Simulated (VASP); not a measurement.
Computed with PBE GGA with D3 dispersion (zero damping), VASP's PBE PAW potentials (set 64) (plane waves; VASP).

Input for VASP

**POSCAR**
```
MoSi2
1
   -1.5946985495     1.5946985495     3.9080909622
    1.5946985495    -1.5946985495     3.9080909622
    1.5946985495     1.5946985495    -3.9080909622
Si Mo
2 1
Direct
  0.6654619530   0.6654619530   1.0000000000
  0.3345380470   0.3345380470   0.0000000000
  0.0000000000   0.0000000000   1.0000000000
```

**INCAR**
```
SYSTEM = MoSi2
PREC = Accurate; ENCUT = 520; LREAL = .FALSE.
LASPH = .TRUE.; ICHARG = 11
EDIFF = 1E-7; NELM = 100; ALGO = Normal
LMAXMIX = 4
ISMEAR = 0; SIGMA = 0.05
GGA = PE; IVDW = 11
LWAVE = .FALSE.; LCHARG = .FALSE.; LORBIT = 11
```

File KPOINTS:
```
k-points along high-symmetry lines
10
Line-mode
Reciprocal
  0.000000   0.000000   0.000000 ! GAMMA
  0.000000   0.000000   0.500000 ! X

  0.000000   0.000000   0.500000 ! X
  0.250000   0.250000   0.250000 ! P

  0.250000   0.250000   0.250000 ! P
  0.000000   0.500000  -0.000000 ! N

  0.000000   0.500000  -0.000000 ! N
  0.000000   0.000000   0.000000 ! GAMMA

  0.000000   0.000000   0.000000 ! GAMMA
  0.500000   0.500000  -0.500000 ! M

  0.500000   0.500000  -0.500000 ! M
  0.291803   0.708197  -0.291803 ! S

 -0.291803   0.291803   0.291803 ! S_0
  0.000000   0.000000   0.000000 ! GAMMA

  0.000000   0.000000   0.500000 ! X
 -0.083607   0.083607   0.500000 ! R

  0.500000   0.500000  -0.083607 ! G
  0.500000   0.500000  -0.500000 ! M
```

POTCAR, in this order: Si Mo_sv (PBE.64 set). Program: vasp_std. Read from the step before: CHGCAR.

What VASP printed:

OSZICAR:
```
       N       E                     dE             d eps       ncg     rms          rms(c)
DAV:   1     0.125139606842E+03    0.12514E+03   -0.11588E+04  2700   0.140E+03
DAV:   2    -0.193649347225E+02   -0.14450E+03   -0.14257E+03  3316   0.336E+02
DAV:   3    -0.222624517740E+02   -0.28975E+01   -0.28601E+01  3631   0.433E+01
DAV:   4    -0.222806605768E+02   -0.18209E-01   -0.18199E-01  3099   0.367E+00
DAV:   5    -0.222808025627E+02   -0.14199E-03   -0.14197E-03  3681   0.320E-01
DAV:   6    -0.222808049877E+02   -0.24251E-05   -0.24259E-05  3127   0.384E-02
DAV:   7    -0.222808050534E+02   -0.65684E-07   -0.64518E-07  3680   0.506E-03
   1 F= -.23374289E+02 E0= -.23373918E+02  d E =-.742216E-03
```

File OUTCAR:
```
 val. band max:       12.5853734029   @ k =  -0.0324   0.0324   0.0324

 cond. band min:      12.6197718435   @ k =   0.5000   0.5000  -0.2687



 k-point     1 :       0.0000    0.0000    0.0000
  band No.  band energies     occupation
      1     -48.2613      2.00000
      2     -22.4254      2.00000
      3     -22.3364      2.00000
      4     -22.3364      2.00000
      5      -1.0806      2.00000
      6       5.9930      2.00000
      7       9.0374      2.00000
      8       9.3485      2.00000
      9       9.7818      2.00000
     10       9.7818      2.00000
     11      12.8299      0.00000
     12      15.5750      0.00000
     13      15.6471      0.00000
     14      16.0238      0.00000
     15      16.0238      0.00000

 k-point     2 :       0.0000    0.0000    0.0556
  band No.  band energies     occupation
      1     -48.2601      2.00000
      2     -22.4238      2.00000
      3     -22.3444      2.00000
      4     -22.3432      2.00000
      5      -0.9837      2.00000
      6       6.0803      2.00000
      7       8.6359      2.00000
      8       9.3764      2.00000
      9       9.5278      2.00000
     10      10.2169      2.00000
     11      12.4554      1.99993
     12      15.3211      0.00000
     13      15.7822      0.00000
     14      15.8861      0.00000
     15      16.0719      0.00000

 k-point     3 :       0.0000    0.0000    0.1111
  band No.  band energies     occupation
      1     -48.2568      2.00000
      2     -22.4192      2.00000
      3     -22.3671      2.00000
      4     -22.3628      2.00000
      5      -0.6975      2.00000
      6       6.3241      2.00000
      7       8.0920      2.00000
      8       8.9163      2.00000
      9       9.4632      2.00000
     10      10.7950      2.00000
     11      11.5627      2.00000
     12      14.8614      0.00000
     13      15.8166      0.00000
     14      16.1009      0.00000
     15      16.1863      0.00000

...
```

The density is held fixed in this step, so its total energy and stress have no physical meaning. The result is a metal: band 11 is empty at Γ and filled a little way off, so it crosses the Fermi level. The "val. band max" and "cond. band min" lines only give the levels just below and above the Fermi level at the sampled k-points, not the edges of a band gap.

The compound is MoSi2 in the MoSi2 type structure. It was relaxed first.
